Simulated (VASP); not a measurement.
Computed with PBE GGA, VASP's PBE PAW potentials (set 64) (plane waves; VASP 6.6.1).

A VASP calculation is set up with these files.

File POSCAR:
```
BaTiO3
1
    2.8482550000     1.6444410000     2.3355600000
   -2.8482550000     1.6444410000     2.3355600000
    0.0000000000    -3.2888820000     2.3355600000
Ba Ti O
1 1 3
Direct
  0.0001400000   0.0001400000   0.0001400000
  0.5133300000   0.5133300000   0.5133300000
  0.4889500000   0.9797200000   0.4889500000
  0.4889500000   0.4889500000   0.9797200000
  0.9797200000   0.4889500000   0.4889500000
```

### INCAR
```
ALGO = Exact
EDIFF = 1E-8
ENCUT = 500
GGA = PE
ISMEAR = 0
LASPH = .True.
LCHARG = .False.
LOPTICS = .True.
LREAL = .False.
LWAVE = .True.
NBANDS = 220
NELM = 1
PREC = Normal
SIGMA = 0.01
SYSTEM = BaTiO3
```

File KPOINTS:
```
kpoints
0
gamma
 4 4 4
```

POTCAR, in this order: Ba_sv_GW Ti_sv_GW O_GW_new (PBE.64 set). Program: vasp_std. Read from the step before: WAVECAR.

What VASP printed:

File OSZICAR:
```
       N       E                     dE             d eps       ncg     rms          rms(c)
DIA:   1    -0.438408245247E+02   -0.43841E+02    0.00000E+00     0   0.000E+00
   1 F= -.43840825E+02 E0= -.43840825E+02  d E =0.000000E+00
 imaginary and real dielectric function
```

OUTCAR:
```


 plasma frequency squared (from intraband transitions) (eV^2)
  --------------------------------------------------------------------------------------
       0.000       0.000       0.000
       0.000       0.000       0.000
       0.000       0.000       0.000

 plasma frequency squared (from interband transitions, int dw w eps(2)(w)) (eV^2)
  --------------------------------------------------------------------------------------
     766.619       0.000       0.000       0.000       0.000       0.000
       0.000       0.000     766.619       0.000       0.000       0.000
       0.000      -0.000       0.000      -0.000     766.373       0.000
```
(Selected blocks of OUTCAR.)

**OUTCAR**
```
 val. band max:        5.6692979928   @ k =   0.5000   0.5000   0.5000

 cond. band min:       8.0559907666   @ k =   0.0000   0.0000   0.0000



 k-point     1 :       0.0000    0.0000    0.0000
  band No.  band energies     occupation
      1     -50.6256      2.00000
      2     -26.8787      2.00000
      3     -26.8787      2.00000
      4     -26.8780      2.00000
      5     -19.0265      2.00000
      6     -11.0618      2.00000
      7     -10.3990      2.00000
      8     -10.3990      2.00000
      9      -4.2079      2.00000
     10      -4.2076      2.00000
     11      -4.2076      2.00000
     12       3.4763      2.00000
     13       3.4763      2.00000
     14       3.4815      2.00000
     15       4.3761      2.00000
     16       4.3761      2.00000
     17       4.6176      2.00000
     18       5.1531      2.00000
     19       5.2791      2.00000
     20       5.2791      2.00000
     21       8.0560      0.00000
     22       8.0560      0.00000
     23       8.1989      0.00000
     24      10.0721      0.00000
     25      10.0721      0.00000
     26      10.8299      0.00000
     27      10.8299      0.00000
     28      12.8678      0.00000
     29      14.2389      0.00000
     30      14.2389      0.00000
     31      14.2478      0.00000
     32      16.7758      0.00000
     33      17.0706      0.00000
     34      17.1053      0.00000
     35      17.1053      0.00000
     36      17.2258      0.00000
     37      17.2258      0.00000
     38      17.2282      0.00000
     39      19.9494      0.00000
     40      23.2310      0.00000
     41      23.2310      0.00000
     42      23.4188      0.00000
     43      26.2384      0.00000
     44      26.2414      0.00000
     45      26.2414      0.00000
     46      28.1588      0.00000
     47      28.1588      0.00000
     48      28.2160      0.00000
     49      28.5065      0.00000
     50      28.9839      0.00000
     51      28.9839      0.00000
     52      33.6989      0.00000
...
```

The density is held fixed in this step, so its total energy and stress have no physical meaning. Unless said otherwise, spin-orbit coupling is left out, though it shifts the bands of the heavy elements here.

The structure comes from a computed database's BaTiO3 entry (R3m); how it stands against other phases isn't given here. The cell was not relaxed at this level.
